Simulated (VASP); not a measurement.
Calculation: PBE GGA, VASP's PBE PAW potentials (set 64) (plane waves; VASP).

A VASP calculation is set up with these files.

KPOINTS:
```
Automatic mesh
0
Gamma
8 6 1
0 0 0
```

**POSCAR**
```
ZrC(110) slab
3.3310880
  1.0000001072   0.0000000000   0.0000000000
  0.0000000000   1.4142136594   0.0000000000
  0.0000000000   0.0000000000   9.5134480841
Zr C
10 10
Direct
  0.0000000000   0.0000000000   0.2679566959
  0.5000000000   0.5000000000   0.3152138381
  0.0000000000   0.0000000000   0.3701590882
  0.5000000000   0.5000000000   0.4212461480
  0.0000000000   0.0000000000   0.4740523205
  0.5000000000   0.5000000000   0.5259476795
  0.0000000000   0.0000000000   0.5787538520
  0.5000000000   0.5000000000   0.6298409118
  0.0000000000   0.0000000000   0.6847861619
  0.5000000000   0.5000000000   0.7320433041
  0.5000000000   0.0000000000   0.3132543121
  0.0000000000   0.5000000000   0.2663708088
  0.5000000000   0.0000000000   0.4204957419
  0.0000000000   0.5000000000   0.3687947850
  0.5000000000   0.0000000000   0.5261830519
  0.0000000000   0.5000000000   0.4738169481
  0.5000000000   0.0000000000   0.6312052150
  0.0000000000   0.5000000000   0.5795042581
  0.5000000000   0.0000000000   0.7336291912
  0.0000000000   0.5000000000   0.6867456879
```

INCAR:
```
ALGO = Normal
DIPOL = 0.5 0.5 0.5
EDIFF = 1E-6
ENCUT = 450
GGA = PE
IDIPOL = 3
ISMEAR = 1
LASPH = .TRUE.
LCHARG = .FALSE.
LDIPOL = .TRUE.
LMAXMIX = 4
LORBIT = 11
LREAL = Auto
LVHAR = .TRUE.
LWAVE = .FALSE.
NELM = 100
NELMIN = 4
PREC = Normal
SIGMA = 0.1
SYSTEM = ZrC(110) slab
```

POTCAR, in this order: Zr_sv C (PBE.64 set). Program: vasp_std. Read from the step before: WAVECAR.

What VASP printed:

File OUTCAR:
```
 ion  position               nearest neighbor table
   1  0.000  0.000  0.268-  11 2.20  11 2.20  12 2.36  12 2.36   3 3.24   2 3.25   2 3.25   2 3.25
                             2 3.25
   2  0.500  0.500  0.315-  12 2.27  12 2.27  11 2.36  11 2.36  14 2.38  14 2.38   1 3.25   1 3.25
                             1 3.25   1 3.25   4 3.36   3 3.37   3 3.37   3 3.37   3 3.37
   3  0.000  0.000  0.370-  13 2.31  13 2.31  14 2.36  14 2.36  11 2.45  11 2.45   1 3.24   5 3.29
                             4 3.31   4 3.31   4 3.31   4 3.31   2 3.37   2 3.37   2 3.37   2 3.37
   4  0.500  0.500  0.421-  14 2.35  14 2.35  13 2.36  13 2.36  16 2.36  16 2.36   3 3.31   3 3.31
                             3 3.31   3 3.31   6 3.32   5 3.34   5 3.34   5 3.34   5 3.34   2 3.36
   5  0.000  0.000  0.474-  15 2.35  15 2.35  16 2.36  16 2.36  13 2.38  13 2.38   3 3.29   7 3.32
                             6 3.32   6 3.32   6 3.32   6 3.32   4 3.34   4 3.34   4 3.34   4 3.34
   6  0.500  0.500  0.526-  16 2.35  16 2.35  15 2.36  15 2.36  18 2.38  18 2.38   8 3.29   4 3.32
                             5 3.32   5 3.32   5 3.32   5 3.32   7 3.34   7 3.34   7 3.34   7 3.34
   7  0.000  0.000  0.579-  17 2.35  17 2.35  18 2.36  18 2.36  15 2.36  15 2.36   8 3.31   8 3.31
                             8 3.31   8 3.31   5 3.32   6 3.34   6 3.34   6 3.34   6 3.34   9 3.36
   8  0.500  0.500  0.630-  18 2.31  18 2.31  17 2.36  17 2.36  20 2.45  20 2.45  10 3.24   6 3.29
                             7 3.31   7 3.31   7 3.31   7 3.31   9 3.37   9 3.37   9 3.37   9 3.37
   9  0.000  0.000  0.685-  19 2.27  19 2.27  20 2.36  20 2.36  17 2.38  17 2.38  10 3.25  10 3.25
                            10 3.25  10 3.25   7 3.36   8 3.37   8 3.37   8 3.37   8 3.37
  10  0.500  0.500  0.732-  20 2.20  20 2.20  19 2.36  19 2.36   8 3.24   9 3.25   9 3.25   9 3.25
                             9 3.25
  11  0.500  0.000  0.313-   1 2.20   1 2.20   2 2.36   2 2.36   3 2.45   3 2.45
  12  0.000  0.500  0.266-   2 2.27   2 2.27   1 2.36   1 2.36
  13  0.500  0.000  0.420-   3 2.31   3 2.31   4 2.36   4 2.36   5 2.38   5 2.38
  14  0.000  0.500  0.369-   4 2.35   4 2.35   3 2.36   3 2.36   2 2.38   2 2.38
  15  0.500  0.000  0.526-   5 2.35   5 2.35   6 2.36   6 2.36   7 2.36   7 2.36
  16  0.000  0.500  0.474-   6 2.35   6 2.35   5 2.36   5 2.36   4 2.36   4 2.36
  17  0.500  0.000  0.631-   7 2.35   7 2.35   8 2.36   8 2.36   9 2.38   9 2.38
  18  0.000  0.500  0.580-   8 2.31   8 2.31   7 2.36   7 2.36   6 2.38   6 2.38
  19  0.500  0.000  0.734-   9 2.27   9 2.27  10 2.36  10 2.36
  20  0.000  0.500  0.687-  10 2.20  10 2.20   9 2.36   9 2.36   8 2.45   8 2.45
  LATTYP: Found a simple orthorhombic cell.
 ALAT       =     3.3310883571
 B/A-ratio  =     1.4142135077
 C/A-ratio  =     9.5134470642
 Subroutine PRICEL returns:
 Original cell was already a primitive cell.
 Subroutine GETGRP returns: Found  8 space group operations
The static configuration has the point symmetry C_2v.
 The point group associated with its full space group is D_2h.
The dynamic configuration has the point symmetry C_2v.
 Subroutine INISYM returns: Found  8 space group operations
 Subroutine IBZKPT returns following result:
 Found     20 irreducible k-points:

 Following reciprocal coordinates:
            Coordinates               Weight
  0.000000  0.000000  0.000000      1.000000
  0.125000  0.000000  0.000000      2.000000
  0.250000  0.000000  0.000000      2.000000
  0.375000  0.000000  0.000000      2.000000
  0.500000  0.000000  0.000000      1.000000
  0.000000  0.166667  0.000000      2.000000
  0.125000  0.166667  0.000000      4.000000
  0.250000  0.166667  0.000000      4.000000
  0.375000  0.166667  0.000000      4.000000
  0.500000  0.166667  0.000000      2.000000
  0.000000  0.333333  0.000000      2.000000
  0.125000  0.333333  0.000000      4.000000
  0.250000  0.333333  0.000000      4.000000
  0.375000  0.333333  0.000000      4.000000
  0.500000  0.333333  0.000000      2.000000
  0.000000  0.500000  0.000000      1.000000
  0.125000  0.500000  0.000000      2.000000
  0.250000  0.500000  0.000000      2.000000
  0.375000  0.500000  0.000000      2.000000
  0.500000  0.500000  0.000000      1.000000
   k-points           NKPTS =     20   k-points in BZ     NKDIM =     20   number of bands    NBANDS=     96
   number of dos      NEDOS =    301   number of ions     NIONS =     20
   total plane-waves  NPLWV =  72576
   dimension x,y,z NGX =    18 NGY =   24 NGZ =  168
   dimension x,y,z NGXF=    36 NGYF=   48 NGZF=  336
   ions per type =              10  10
   PREC   = normal    normal or accurate (medium, high low for compatibility)
   ISTART =      1    job   : 0-new  1-cont  2-samecut
...
```

**OSZICAR**
```
       N       E                     dE             d eps       ncg     rms          rms(c)
DAV:   1    -0.188327570317E+03   -0.18833E+03   -0.49875E-04  5272   0.128E-01    0.511E-02
DAV:   2    -0.188328611972E+03   -0.10417E-02   -0.48698E-03  5560   0.382E-01    0.121E-01
DAV:   3    -0.188327257185E+03    0.13548E-02   -0.19371E-03  5824   0.255E-01    0.104E-02
DAV:   4    -0.188327267977E+03   -0.10792E-04   -0.13435E-04  4472   0.212E-02    0.435E-03
DAV:   5    -0.188327267927E+03    0.50715E-07   -0.49942E-06  3800   0.612E-03
   1 F= -.18832727E+03 E0= -.18832833E+03  d E =0.319108E-02
```

### OUTCAR
```
------------------------ aborting loop because EDIFF is reached ----------------------------------------
  FORCE on cell =-STRESS in cart. coord.  units (eV):
  Direction    XX          YY          ZZ          XY          YZ          ZX
  --------------------------------------------------------------------------------------
  Total        4.7985014     -9.3531508     -0.3717309      0.0000000      0.0000000      0.0000000
  in kB       15.4598355    -30.1340272     -1.1976445      0.0000000      0.0000000      0.0000000
  external PRESSURE =      -5.2906121 kB  Pullay stress =       0.0000000 kB
  volume of cell :      497.29
      direct lattice vectors                 reciprocal lattice vectors
     3.331088357  0.000000000  0.000000000     0.300202184  0.000000000  0.000000000
     0.000000000  4.710870150  0.000000000     0.000000000  0.212275008  0.000000000
     0.000000000  0.000000000 31.690132751     0.000000000  0.000000000  0.031555564
 POSITION                                       TOTAL-FORCE (eV/Angst)
 -----------------------------------------------------------------------------------
      0.00000      0.00000      8.49158         0.000000      0.000000     -0.006294
      1.66554      2.35544      9.98917         0.000000      0.000000     -0.006626
      0.00000      0.00000     11.73039         0.000000      0.000000      0.008012
      1.66554      2.35544     13.34935         0.000000      0.000000     -0.004835
      0.00000      0.00000     15.02278         0.000000      0.000000     -0.003490
      1.66554      2.35544     16.66735         0.000000      0.000000      0.003490
      0.00000      0.00000     18.34079         0.000000      0.000000      0.004835
      1.66554      2.35544     19.95974         0.000000      0.000000     -0.008012
      0.00000      0.00000     21.70096         0.000000      0.000000      0.006626
      1.66554      2.35544     23.19855         0.000000      0.000000      0.006294
      1.66554      0.00000      9.92707         0.000000      0.000000      0.011756
      0.00000      2.35544      8.44133         0.000000      0.000000     -0.015244
      1.66554      0.00000     13.32557         0.000000      0.000000      0.006259
      0.00000      2.35544     11.68716         0.000000      0.000000      0.004175
      1.66554      0.00000     16.67481         0.000000      0.000000      0.002605
      0.00000      2.35544     15.01532         0.000000      0.000000     -0.002605
      1.66554      0.00000     20.00298         0.000000      0.000000     -0.004175
      0.00000      2.35544     18.36457         0.000000      0.000000     -0.006259
      1.66554      0.00000     23.24881         0.000000      0.000000      0.015244
      0.00000      2.35544     21.76306         0.000000      0.000000     -0.011756
 -----------------------------------------------------------------------------------
    total drift:                                0.000000      0.000000      0.000000
  FREE ENERGIE OF THE ION-ELECTRON SYSTEM (eV)
  ---------------------------------------------------
  free  energy   TOTEN  =      -188.3272679266 eV

  energy  without entropy=     -188.3304590069  energy(sigma->0) =     -188.32833162

 total charge

# of ion       s       p       d       tot
------------------------------------------
    1        2.187   5.988   1.712   9.887
    2        2.180   6.041   1.649   9.870
    3        2.173   6.038   1.615   9.826
    4        2.174   6.041   1.620   9.835
    5        2.173   6.040   1.617   9.830
    6        2.173   6.040   1.617   9.830
    7        2.174   6.041   1.620   9.835
    8        2.173   6.038   1.615   9.826
    9        2.180   6.041   1.649   9.870
   10        2.187   5.988   1.712   9.887
   11        0.887   1.502   0.000   2.389
   12        0.912   1.374   0.000   2.287
   13        0.887   1.482   0.000   2.369
   14        0.889   1.462   0.000   2.351
   15        0.887   1.474   0.000   2.362
   16        0.887   1.474   0.000   2.362
   17        0.889   1.462   0.000   2.351
   18        0.887   1.482   0.000   2.369
   19        0.912   1.374   0.000   2.287
   20        0.887   1.502   0.000   2.389
--------------------------------------------------
tot         30.698  74.884  16.427 122.009
```
(Selected blocks of OUTCAR.)

At this cut-off the stress carries a Pulay error, which pulls relaxed volumes low.

The cell is a thin slab with vacuum, built from ZrC (rock salt): (110) face.
